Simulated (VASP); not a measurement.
Output of a VASP run:

**OSZICAR**
```
       N       E                     dE             d eps       ncg     rms          rms(c)
DAV:   1     0.133778441458E+03    0.13378E+03   -0.10093E+04  1014   0.205E+03
DAV:   2     0.256058988760E+01   -0.13122E+03   -0.12894E+03  1058   0.424E+02
DAV:   3    -0.799430450844E+01   -0.10555E+02   -0.10428E+02  1292   0.102E+02
DAV:   4    -0.821427752187E+01   -0.21997E+00   -0.21990E+00  1100   0.158E+01
DAV:   5    -0.822077974642E+01   -0.65022E-02   -0.65021E-02  1386   0.272E+00    0.152E+01
DAV:   6    -0.806842697822E+01    0.15235E+00   -0.26816E-01  1422   0.571E+00    0.927E+00
DAV:   7    -0.805039761790E+01    0.18029E-01   -0.11032E-01  1368   0.263E+00    0.977E-01
DAV:   8    -0.804687718086E+01    0.35204E-02   -0.20456E-02  1396   0.158E+00    0.334E-01
DAV:   9    -0.804690939946E+01   -0.32219E-04   -0.97268E-04  1142   0.307E-01    0.129E-01
DAV:  10    -0.804690976864E+01   -0.36917E-06   -0.37360E-05  1292   0.640E-02    0.219E-02
DAV:  11    -0.804691066473E+01   -0.89609E-06   -0.43350E-06  1188   0.249E-02
   1 F= 0.12652984E+01 E0= 0.12653027E+01  d E =0.126530E+01
```

**OUTCAR**
```
------------------------ aborting loop because EDIFF is reached ----------------------------------------
  FORCE on cell =-STRESS in cart. coord.  units (eV):
  Direction    XX          YY          ZZ          XY          YZ          ZX
  --------------------------------------------------------------------------------------
  Total        9.2914487      9.2914487      9.2914487      0.0000000      0.0000000     -0.0000000
  in kB      448.9967822    448.9967822    448.9967822      0.0000000      0.0000000     -0.0000000
  external PRESSURE =      -1.0032178 kB  Pullay stress =     450.0000000 kB
  volume of cell :       33.16
      direct lattice vectors                 reciprocal lattice vectors
     0.000000000  2.549804777  2.549804777    -0.196093444  0.196093444  0.196093444
     2.549804777  0.000000000  2.549804777     0.196093444 -0.196093444  0.196093444
     2.549804777  2.549804777  0.000000000     0.196093444  0.196093444 -0.196093444
  FREE ENERGIE OF THE ION-ELECTRON SYSTEM (eV)
  ---------------------------------------------------
  free  energy   TOTEN  =        -8.0469106647 eV

  energy  without entropy=       -8.0469020665  energy(sigma->0) =       -8.04690637
  enthalpy is  TOTEN    =         1.2652984147 eV   P V=        9.3122090794

 reached required accuracy - stopping structural energy minimisation
```
(Selected blocks of OUTCAR.)

### POSCAR
```
SnS
1
    0.0000000000     2.5498047769     2.5498047769
    2.5498047769     0.0000000000     2.5498047769
    2.5498047769     2.5498047769    -0.0000000000
Sn S
1 1
Direct
  0.0000000000   0.0000000000   0.0000000000
  0.5000000000   0.5000000000   0.5000000000
```

Task: Reconstruct the remaining input files.

Result: Several could match; the one computed here: the input of the run itself, PBEsol GGA, plane waves, VASP's PBE PAW potentials (set 64).

INCAR:
```
! general
SYSTEM  = SnS
PREC    = Accurate
ENCUT   = 500   ! plane-wave cut-off (eV)
LREAL   = F   ! projection in real space or not
LASPH   = T

! electronic loop
EDIFF   = 1E-6
NELM    = 100
ALGO    = Normal   ! blocked Davidson
LMAXMIX = 4   ! l cut-off of mixed one-centre charges

! smearing
ISMEAR  = 0
SIGMA   = 0.05

! functional
GGA     = PS   ! PBEsol

! ions
IBRION  = 2
NSW     = 40
ISIF    = 3
EDIFFG  = -0.02   ! ionic stop
PSTRESS = 450

! output
LWAVE   = F
LCHARG  = F
```

### KPOINTS
```
Regular mesh
0
G
  9 9 9
0 0 0
```

POTCAR, in this order: Sn_d S (PBE.64 set). Program: vasp_std.

The structure was generated: SnS was put into the rock salt type (Fm-3m), which need not be its known phase. It was relaxed first under an external pressure of 45 GPa.
